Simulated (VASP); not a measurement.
Output of a VASP run:

### OUTCAR
```
 ion  position               nearest neighbor table
   1  0.000  0.000  0.000-  11 2.97  12 2.97  12 2.97  11 2.97  11 2.97  12 2.97
   2  0.667  0.333  0.750-   6 2.97   6 2.97   6 2.97   9 2.97   9 2.97   9 2.97
   3  0.333  0.667  0.250-   5 2.97   5 2.97   5 2.97  10 2.97  10 2.97  10 2.97
   4  0.000  0.000  0.500-   7 2.97   8 2.97   8 2.97   7 2.97   7 2.97   8 2.97
   5  0.000  0.000  0.309-   3 2.97   3 2.97   3 2.97
   6  0.000  0.000  0.691-   2 2.97   2 2.97   2 2.97
   7  0.667  0.333  0.441-   4 2.97   4 2.97   4 2.97
   8  0.333  0.667  0.559-   4 2.97   4 2.97   4 2.97
   9  0.333  0.667  0.809-   2 2.97   2 2.97   2 2.97
  10  0.667  0.333  0.191-   3 2.97   3 2.97   3 2.97
  11  0.667  0.333  0.941-   1 2.97   1 2.97   1 2.97
  12  0.333  0.667  0.059-   1 2.97   1 2.97   1 2.97
  LATTYP: Found a hexagonal cell.
 ALAT       =     4.2219370000
 C/A-ratio  =     6.7908130794
 Subroutine PRICEL returns:
 Original cell was already a primitive cell.
 Subroutine GETGRP returns: Found 12 space group operations
The static configuration has the point symmetry D_3d.
The dynamic configuration has the point symmetry D_3d.
 Subroutine INISYM returns: Found 12 space group operations
 Subroutine IBZKPT returns following result:
 Found      5 irreducible k-points:

 Following reciprocal coordinates:
            Coordinates               Weight
  0.000000  0.000000  0.000000      1.000000
  0.200000  0.000000  0.000000      6.000000
  0.400000 -0.000000  0.000000      6.000000
  0.200000  0.200000  0.000000      6.000000
  0.400000  0.200000  0.000000      6.000000
   k-points           NKPTS =      5   k-points in BZ     NKDIM =      5   number of bands    NBANDS=     62
   number of dos      NEDOS =    301   number of ions     NIONS =     12
   total plane-waves  NPLWV =  93312
   dimension x,y,z NGX =    24 NGY =   24 NGZ =  162
   dimension x,y,z NGXF=    48 NGYF=   48 NGZF=  324
   ions per type =               4   8
   PREC   = accura    normal or accurate (medium, high low for compatibility)
   ISTART =      0    job   : 0-new  1-cont  2-samecut
   ICHARG =      2    charge: 1-file 2-atom 10-const
   ISPIN  =      1    spin polarized calculation?
   LNONCOLLINEAR =      F non collinear calculations
   LSORBIT =      F    spin-orbit coupling
   INIWAV =      1    electr: 0-lowe 1-rand  2-diag
   ENCUT  =  300.0 eV  22.05 Ry    4.70 a.u.   5.96  5.96 40.49*2*pi/ulx,y,z
   NELM   =    100;   NELMIN=  2; NELMDL= -5     # of ELM steps
   EDIFF  = 0.1E-05   stopping-criterion for ELM
   LREAL  =      F    real-space projection
   NLSPLINE    = F    spline interpolate recip. space projectors
   LMAXMIX     =    4 max onsite mixed and CHGCAR
   VOSKOWN=      0    Vosko Wilk Nusair interpolation
   EDIFFG = 0.1E-04   stopping-criterion for IOM
   NSW    =      0    number of steps for IOM
   NBLOCK =      1;   KBLOCK =      1    inner block; outer block
   IBRION =     -1    ionic relax: 0-MD 1-quasi-New 2-CG
   NFREE  =      0    steps in history (QN), initial steepest desc. (CG)
   ISIF   =      2    stress and relaxation
   ISYM   =      2    0-nonsym 1-usesym 2-fastsym
   TEIN   =    0.0    initial temperature
   TEBEG  =    0.0;   TEEND  =   0.0 temperature during run
   SMASS  =  -3.00    Nose mass-parameter (am)
   PSTRESS=    0.0 pullay stress
   NELECT =     104.0000    total number of electrons
   EFERMI =   0.00;   METHOD = LEGACY
   ISMEAR =     0;   SIGMA  =   0.01  broadening in eV -4-tet -1-fermi 0-gaus
   IALGO  =     38    algorithm
   LDIAG  =      T    sub-space diagonalisation (order eigenvalues)
   IMIX   =      4    mixing-type and parameters
     AMIX     =   0.40;   BMIX     =  1.00
     AMIX_MAG =   1.60;   BMIX_MAG =  1.00
     AMIN     =   0.10
   GGA     = PE    functional components
   VOSKOWN =     0    Vosko Wilk Nusair interpolation
   LHFCALC =     F    Hartree Fock is set to
   LHFONE  =     F    Hartree Fock one center treatment
   AEXX    =    0.0000 exact exchange contribution
   IVDW    =     0    specifies the selected vdW correction
   LEPSILON=     F    determine dielectric tensor
   LRPA    =     F    only Hartree local field effects (RPA)
...
```

File OSZICAR:
```
       N       E                     dE             d eps       ncg     rms          rms(c)
DAV:   1     0.554347166398E+03    0.55435E+03   -0.33492E+04   620   0.926E+02
DAV:   2     0.142345128404E+02   -0.54011E+03   -0.52945E+03   762   0.247E+02
DAV:   3    -0.224650210376E+02   -0.36700E+02   -0.36570E+02   714   0.656E+01
DAV:   4    -0.232197030390E+02   -0.75468E+00   -0.75415E+00   730   0.929E+00
DAV:   5    -0.232291489379E+02   -0.94459E-02   -0.94448E-02   722   0.123E+00    0.143E+01
DAV:   6    -0.220131691410E+02    0.12160E+01   -0.24218E+00   670   0.926E+00    0.120E+01
DAV:   7    -0.220034424672E+02    0.97267E-02   -0.20827E+00   668   0.526E+00    0.156E+00
DAV:   8    -0.219068550182E+02    0.96587E-01   -0.47391E-01   662   0.384E+00    0.196E+00
DAV:   9    -0.219074542428E+02   -0.59922E-03   -0.27967E-02   696   0.559E-01    0.120E+00
DAV:  10    -0.219068853171E+02    0.56893E-03   -0.42805E-03   676   0.324E-01    0.479E-01
DAV:  11    -0.219061087433E+02    0.77657E-03   -0.16356E-03   680   0.201E-01    0.225E-01
DAV:  12    -0.219060742133E+02    0.34530E-04   -0.51958E-04   696   0.810E-02    0.373E-02
DAV:  13    -0.219060775073E+02   -0.32940E-05   -0.22031E-05   760   0.179E-02    0.292E-02
DAV:  14    -0.219060774651E+02    0.42207E-07   -0.10046E-05   680   0.178E-02    0.209E-02
DAV:  15    -0.219060774314E+02    0.33684E-07   -0.83551E-07   400   0.379E-03
   1 F= -.21906077E+02 E0= -.21906077E+02  d E =-.138621E-12
```

### OUTCAR
```
------------------------ aborting loop because EDIFF is reached ----------------------------------------
  FORCE on cell =-STRESS in cart. coord.  units (eV):
  Direction    XX          YY          ZZ          XY          YZ          ZX
  --------------------------------------------------------------------------------------
  Total        6.9701982      6.9701955      6.0535716      0.0000010      0.0000000     -0.0000000
  in kB       25.2329565     25.2329469     21.9146577      0.0000035      0.0000000     -0.0000000
  external PRESSURE =      24.1268537 kB  Pullay stress =       0.0000000 kB
  volume of cell :      442.58
      direct lattice vectors                 reciprocal lattice vectors
     4.221937000  0.000000000  0.000000000     0.236858106  0.136750085  0.000000000
    -2.110968000  3.656304000  0.000000000     0.000000000  0.273500234  0.000000000
     0.000000000  0.000000000 28.670385000     0.000000000  0.000000000  0.034879197
  FREE ENERGIE OF THE ION-ELECTRON SYSTEM (eV)
  ---------------------------------------------------
  free  energy   TOTEN  =       -21.9060774314 eV

  energy  without entropy=      -21.9060774314  energy(sigma->0) =      -21.90607743
```
(Selected blocks of OUTCAR.)

### POSCAR
```
CdI2
1
    4.2219370000     0.0000000000     0.0000000000
   -2.1109680000     3.6563040000     0.0000000000
    0.0000000000     0.0000000000    28.6703850000
Cd I
4 8
Direct
  0.0000000000   0.0000000000   0.0000000000
  0.6666670000   0.3333330000   0.7499500000
  0.3333330000   0.6666670000   0.2500500000
  0.0000000000   0.0000000000   0.5000000000
  0.0000000000   0.0000000000   0.3091700000
  0.0000000000   0.0000000000   0.6908300000
  0.6666670000   0.3333330000   0.4411000000
  0.3333330000   0.6666670000   0.5589000000
  0.3333330000   0.6666670000   0.8091300000
  0.6666670000   0.3333330000   0.1908700000
  0.6666670000   0.3333330000   0.9411000000
  0.3333330000   0.6666670000   0.0589000000
```

### Question
Write an INCAR and KPOINTS that could have produced this output.

### Answer
Several could match; the one computed here: the input of the run itself, PBE GGA, plane waves, VASP's PBE PAW potentials (set 64).

**INCAR**
```
# general
SYSTEM =CdI2
PREC   =Accurate
ENCUT  =300
LREAL  =.False.   # projection in real space or not
LASPH  =.True.

# electronic loop
EDIFF  =1E-6
NELM   =100
ALGO   =Normal   # blocked Davidson
LMAXMIX=4   # l cut-off of mixed one-centre charges

# smearing
ISMEAR =0
SIGMA  =0.01   # width (eV)

# functional
GGA    =PE   # PBE

# ions
ISIF   =2

# output
LWAVE  =.False.
LCHARG =.False.
```

File KPOINTS:
```
kpoints
0
gamma
 5 5 1
0 0 0
```

POTCAR, in this order: Cd I (PBE.64 set). Program: vasp_std.

At this cut-off the stress carries a Pulay error, which pulls relaxed volumes low.

The structure comes from a computed database's CdI2 entry; how it stands against other phases isn't given here. The cell was not relaxed at this level.
